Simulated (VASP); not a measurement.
Given:

```xyz
2
Lattice="3.0858 -1.7701 -0.1171 3.0858 1.7701 -0.1171 2.1816 0.0000 2.8124" Properties=species:S:1:pos:R:3 pbc="T T T"
As     2.0690     0.0000     0.6386
As     6.2842     0.0000     1.9396
```

The numbers are results of r2SCAN meta-GGA, VASP's PBE PAW potentials (set 64) (plane waves; VASP 6.6.1), not measurements. Run with 500 eV cut-off, 13×13×13 Γ-centred mesh, first-order Methfessel-Paxton smearing of 0.10 eV, potentials As.

Q: The ions, cell shape and volume at an external pressure of 30.0 GPa are relaxed. Which structure does the run end with?

A: 
```xyz
2
Lattice="3.0760 -1.7812 -0.1268 3.0760 1.7812 -0.1268 2.1661 0.0000 2.8211" Properties=species:S:1:pos:R:3 pbc="T T T"
As     2.0642     0.0000     0.6371
As     6.2540     0.0000     1.9303
```
Space group R-3m (166), at a tolerance of 0.03 Å. This is almost simple cubic: the rhombohedral angle is 60.1° (60° in simple cubic) and the internal coordinate 0.248 (0.25). The run stopped once forces were below 0.02 eV/Å, with the remaining forces still pointing towards simple cubic, so the small distortion left isn't evidence that A7 is stable at this pressure.

Q: How do energy and volume change from the first to the last step?

A: The energy (σ→0) changes by -25.8 meV/atom and the volume by +0.8 %, in 5 ionic steps.

| step | E(σ→0) (eV) | max force (eV/Å) | pressure (GPa) | volume (Å³) |
|---|---|---|---|---|
| 1 | -28.4566 | 0.042 | 31.90 | 31.63 |
| 2 | -28.6135 | 0.006 | 26.34 | 32.49 |
| 3 | -28.5127 | 0.027 | 29.91 | 31.92 |
| 4 | -28.5113 | 0.023 | 29.95 | 31.91 |
| 5 | -28.5083 | 0.016 | 30.04 | 31.89 |

The compound is As in the a7 structure. This run relaxes it under an external pressure of 30 GPa. Symmetry was kept, so distortions that lower it aren't found.
